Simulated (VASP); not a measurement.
# Lu2MnSe4 (P1) in VASP: single point with BLYP

Aim: the single point of Lu2MnSe4 with BLYP.

All numbers are computed with VASP 6.6.1; they aren't measurements. Logs are shortened: lines on timing, memory, paths and dates and some standing lists are left out, and cuts for length are marked.

### 1 The cell of the first run

The typed cell holds 14 atoms: a = 8.306 Å, b = 8.237 Å, c = 8.274 Å, α = 58.12°, β = 59.67°, γ = 60.04°.

### 2 Single point, BLYP

INCAR

```
SYSTEM = Lu2MnSe4
PREC = Accurate ; ENCUT = 600
EDIFF = 1E-6 ; ISMEAR = -1
SIGMA = 0.1 ; LREAL = .False.
LASPH = .True. ; NELM = 120
ALGO = Normal ; ISIF = 2
LWAVE = .False. ; LCHARG = .True.
GGA = B5 ; ALDAX = 1.0
AGGAX = 1.0 ; AGGAC = 1.0
ALDAC = 0.0 ; LELF = .True.
LVHAR = .True. ; NBANDS = 100
GGA_COMPAT = .False.
```

KPOINTS

```
Automatic mesh
0
Gamma
  3 3 3
  0.5 0.5 0.5
```

POSCAR

```
Lu2MnSe4
1.0
   -0.0051550000      5.8964430000      5.8497690000
    5.9020300000      0.0999720000      5.7446420000
    5.9050610000      5.7943470000      0.0969410000
Mn Se Lu
2 8 4
Direct
    0.9966660000      0.9814670000      0.0074050000
    0.2507980000      0.2374320000      0.2433070000
    0.3956680000      0.3585870000      0.3803360000
    0.3907300000      0.8592000000      0.8676850000
    0.3777180000      0.3576410000      0.8788110000
    0.8745000000      0.4066490000      0.8541840000
    0.8841640000      0.3716930000      0.3677130000
    0.8988960000      0.8519570000      0.8795010000
    0.3692600000      0.8680120000      0.3912700000
    0.8661820000      0.8549880000      0.3788010000
    0.6390660000      0.6094490000      0.6214550000
    0.1226810000      0.6362920000      0.5979630000
    0.6273450000      0.6340510000      0.1204700000
    0.6213200000      0.1221080000      0.6430830000
```

Potentials or basis: VASP PAW PBE potentials, release 64 (Mn_pv, Se, Lu).

Launch:

```console
> cat potpaw_PBE.64/Mn_pv/POTCAR potpaw_PBE.64/Se/POTCAR potpaw_PBE.64/Lu/POTCAR > POTCAR
> mpirun -np 1 vasp_std > vasp.out
```

OUTCAR:

```text
SYSTEM = Lu2MnSe4
   PREC = Accurate
   ENCUT = 600
   EDIFF = 1E-6
   ISMEAR = -1
   LREAL = .False.
   LASPH = .True.
   NELM = 120
   ISIF = 2
   GGA = B5

 ion  position               nearest neighbor table
   1  0.997  0.981  0.007-   8 2.42  10 2.47   4 2.68   6 2.82
   2  0.251  0.237  0.243-   5 2.42   9 2.45   7 2.50   3 2.74
   3  0.396  0.359  0.380-   2 2.74  14 2.83  13 2.92  12 2.94
   4  0.391  0.859  0.868-   1 2.68  13 2.84  14 2.85  11 2.93
   5  0.378  0.358  0.879-   2 2.42  14 2.78  11 2.95  12 3.10
   6  0.874  0.407  0.854-  11 2.73  12 2.75   1 2.82  13 2.92
   7  0.884  0.372  0.368-   2 2.50  11 2.90  13 2.92  14 2.95
   8  0.899  0.852  0.880-   1 2.42  13 2.83  12 2.96  14 2.99
   9  0.369  0.868  0.391-   2 2.45  12 2.77  11 2.91  13 2.99
  10  0.866  0.855  0.379-   1 2.47  11 2.72  12 2.77  14 3.14
  11  0.639  0.609  0.621-  10 2.72   6 2.73   7 2.90   9 2.91   4 2.93   5 2.95
  12  0.123  0.636  0.598-   6 2.75   9 2.77  10 2.77   3 2.94   8 2.96   5 3.10
  13  0.627  0.634  0.120-   8 2.83   4 2.84   3 2.92   6 2.92   7 2.92   9 2.99
  14  0.621  0.122  0.643-   5 2.78   3 2.83   4 2.85   7 2.95   8 2.99  10 3.14

  LATTYP: Found a triclinic cell.
 ALAT       =     8.2736690850
 B/A-ratio  =     1.4276917419
 C/A-ratio  =     0.9693555845
 COS(alpha) =     0.0007382657
 COS(beta)  =     0.4892646947
 COS(gamma) =     0.7135830964

  Lattice vectors:

 A1 = (   5.9050610000,   5.7943470000,   0.0969410000)
 A2 = (  11.8122460000,  -0.0021240000,  -0.0081860000)
 A3 = (   0.0030310000,   5.6943750000,  -5.6477010000)

Analysis of symmetry for initial positions (statically):
=====================================================================
 Subroutine PRICEL returns:
 Original cell was already a primitive cell.

 Routine SETGRP: Setting up the symmetry group for a
 triclinic supercell.

 Subroutine GETGRP returns: Found  1 space group operations
 (whereof  1 operations were pure point group operations)
 out of a pool of  2 trial point group operations.

The static configuration has the point symmetry C_1 .

Analysis of symmetry for dynamics (positions and initial velocities):
=====================================================================
 Subroutine PRICEL returns:
 Original cell was already a primitive cell.

 Routine SETGRP: Setting up the symmetry group for a
 triclinic supercell.

 Subroutine GETGRP returns: Found  1 space group operations
[... 129 lines left out ...]
   EMIN   =  10.00;   EMAX   =-10.00  energy-range for DOS
   EFERMI =   0.00;   METHOD = LEGACY
   ISMEAR =    -1;   SIGMA  =   0.10  broadening in eV -4-tet -1-fermi 0-gaus
   EFERMI_NEDOS =   21; number of points for ismear=-14 and -15
   IALGO  =     38    algorithm
   IMIX   =      4    mixing-type and parameters
     AMIX     =   0.40;   BMIX     =  1.00
     AMIX_MAG =   1.60;   BMIX_MAG =  1.00
  volume/ion in A,a.u.               =      28.10       189.64
  Fermi-wavevector in a.u.,A,eV,Ry     =   1.247305  2.357065 21.167539  1.555770
  Thomas-Fermi vector in A             =   2.381443
   LORBIT       =      0    0 simple, 1 ext, 2 COOP (PROOUT), +10 PAW based schemes
   GGA     = B5    functional components
   LHFCALC =     F    Hartree Fock is set to
   AEXX    =    0.0000 exact exchange contribution
   IVDW    =     0    specifies the selected vdW correction
   LEPSILON=     F    determine dielectric tensor
   LRPA    =     F    only Hartree local field effects (RPA)
 non-spin polarized calculation
  energy-cutoff  :      600.00
  volume of cell :      393.42
 maximum number of plane-waves:     13167
 NGX is ok and might be reduce to    70
   NGX = 33   NGY = 33   NGZ = 33

 number of electron     174.0000005 magnetization

 Free energy of the ion-electron system (eV)
  ---------------------------------------------------
  ext. energy  EPLUGINS =         0.00000000
  ---------------------------------------------------
  free energy    TOTEN  =       -69.17854169 eV

  energy without entropy =      -68.48690359  energy(sigma->0) =      -68.83272264

 E-fermi :   2.9002     XC(G=0):  -8.6637

 val. band max:        2.8965036414   @ k =   0.5000   0.5000   0.1667
 cond. band min:       2.9012225823   @ k =  -0.1667  -0.1667   0.1667
 fundamental gap:      0.0047189409
 Fermi energy:         2.9002453623

 k-point     1 :       0.1667    0.1667    0.1667
  band No.  band energies     occupation
      1     -53.7965      2.00000
      2     -53.7626      2.00000
      3     -53.7058      2.00000
      4     -53.6262      2.00000
      5     -44.7427      2.00000
      6     -44.7119      2.00000
[... 1417 lines left out ...]
     98       5.3960      0.00000
     99       5.6067      0.00000
 [bands above 99 left out]

------------------------ aborting loop because EDIFF is reached ----------------------------------------

  FORCE on cell =-STRESS in cart. coord.  units (eV):
  Direction    XX          YY          ZZ          XY          YZ          ZX
  --------------------------------------------------------------------------------------
  -------------------------------------------------------------------------------------
  Total       -8.0152212     -3.8564400     -1.0305620      0.1866928     -2.5389987      0.2985329
  in kB      -32.6415325    -15.7051326     -4.1969054      0.7602960    -10.3399279      1.2157581
  external PRESSURE =     -17.5145235 kB  Pullay stress =       0.0000000 kB

 VOLUME and BASIS-vectors are now :
 -----------------------------------------------------------------------------
  energy-cutoff  :      600.00
  volume of cell :      393.42
      direct lattice vectors                 reciprocal lattice vectors
    -0.005155000  5.896443000  5.849769000    -0.084583461  0.084770425  0.085425594
     5.902030000  0.099972000  5.744642000     0.084703503 -0.087803906  0.088579117
     5.905061000  5.794347000  0.096941000     0.084612396  0.087832840 -0.088459076

 POSITION                                       TOTAL-FORCE (eV/Angst)
 -----------------------------------------------------------------------------------
      5.83124      6.01781     11.46916         0.117366      0.089118      0.756454
      2.83678      2.91236      2.85466         0.489674      0.387310      0.237698
      4.36026      4.57268      4.41139         0.075049     -0.417705     -0.040098
     10.19274      7.41748      7.30559         0.335778     -0.153715     -0.277835
      7.29829      7.35508      4.34928        -0.027226     -0.195300      0.197161
      7.43956     10.14653      7.53448        -0.226097      0.915780     -0.972576
      4.36055      7.38124      7.34304         0.028117     -0.010308     -0.347492
     10.21715     10.48159     10.23778        -0.058313     -0.528722     -0.043717
      7.43160      4.53125      7.18443        -0.391552     -0.165005      0.424078
      7.27854      7.38777     10.01529         0.164811     -0.271918      0.946550
      7.26342      7.43007      7.29970         0.228391     -0.221735     -0.541393
      7.28579      4.25180      4.43089        -0.186995      0.568945     -0.104772
      4.45034      4.46054      7.32390        -0.198354      0.147549     -0.385019
      4.51493      7.40203      4.39839        -0.350649     -0.144292      0.150960
 -----------------------------------------------------------------------------------
    total drift:                                0.000040      0.000158     -0.000467

  FREE ENERGIE OF THE ION-ELECTRON SYSTEM (eV)
  ---------------------------------------------------
  free  energy   TOTEN  =       -69.1785416926 eV

  energy  without entropy=      -68.4869035876  energy(sigma->0) =      -68.83272264
```

OSZICAR:

```text
N       E                     dE             d eps       ncg     rms          rms(c)
DAV:   1     0.308736438321E+04    0.30874E+04   -0.60812E+04  4396   0.514E+03
DAV:   2     0.713397019326E+03   -0.23740E+04   -0.22522E+04  4004   0.154E+03
DAV:   3     0.624516224054E+02   -0.65095E+03   -0.62220E+03  3080   0.417E+02
[... 11 lines left out ...]
DAV:  15    -0.691787286693E+02   -0.17143E-04   -0.19084E-03  3864   0.189E-01    0.484E-01
DAV:  16    -0.691785410437E+02    0.18763E-03   -0.14225E-03  3456   0.838E-02    0.145E-01
DAV:  17    -0.691785450199E+02   -0.39763E-05   -0.99857E-05  3504   0.330E-02    0.854E-02
DAV:  18    -0.691785433673E+02    0.16526E-05   -0.25064E-05  3328   0.188E-02    0.494E-02
DAV:  19    -0.691785413758E+02    0.19915E-05   -0.13821E-05  2400   0.112E-02    0.165E-02
DAV:  20    -0.691785416926E+02   -0.31683E-06   -0.23871E-06  2008   0.673E-03
   1 F= -.69178542E+02 E0= -.68832723E+02  d E =-.691638E+00
```

stdout:

```text
POSCAR found type information on POSCAR MnSeLu
 POSCAR found :  3 types and      14 ions
 scaLAPACK will be used
 -----------------------------------------------------------------------------
|                                                                             |
|                                                                             |
|     You enforced a specific xc type in the INCAR file but a different       |
|     I HOPE YOU KNOW WHAT YOU ARE DOING!                                     |
|                                                                             |
 -----------------------------------------------------------------------------

 LDA part: xc-table for (Slater(with rela. corr.)+VWN5), standard interpolation
 POSCAR, INCAR and KPOINTS ok, starting setup
 FFT: planning ... GRIDC
 FFT: planning ... GRID_SOFT
 FFT: planning ... GRID
 WAVECAR not read
 entering main loop
```

Run time: 27 min. Hardware: 1 thread of Intel Xeon Platinum 8488C (Sapphire Rapids), shared host; peak memory 1 GiB.

Results:

```yaml
Free_energy: -69.1785 eV
Pressure: -1.8 GPa
Largest_force: 1.355 eV/Å
Band_gap_on_the_k_mesh: zero (bands 87 and 88 overlap by 0.13 eV)
```

Forces in eV/Å, atoms in the order of the input:
```
Mn   0.117  0.089  0.756
Mn   0.490  0.387  0.238
Se   0.075 -0.418 -0.040
Se   0.336 -0.154 -0.278
Se  -0.027 -0.195  0.197
Se  -0.226  0.916 -0.973
Se   0.028 -0.010 -0.347
Se  -0.058 -0.529 -0.044
Se  -0.392 -0.165  0.424
Se   0.165 -0.272  0.947
Lu   0.228 -0.222 -0.541
Lu  -0.187  0.569 -0.105
Lu  -0.198  0.148 -0.385
Lu  -0.351 -0.144  0.151
```

Levels at points of the mesh, in eV from the Fermi level:
```csv
k point,band 85,band 86,band 87,band 88,band 89,band 90
"(0.50, 0.50, 0.50)",-0.21,-0.10,-0.06,0.03,0.27,0.34
```

Caveat: the PAW data sets were made with another functional, which shifts forces and pressure a little; spin-orbit coupling is left out, which moves the levels of the heavy elements; the run has no spin polarisation; semilocal functionals often make such compounds metallic where correlation or magnetic order opens a gap, which also shifts bond lengths. With open d or f shells a metallic result of BLYP can be an artefact of self-interaction; +U or a hybrid may open a gap.
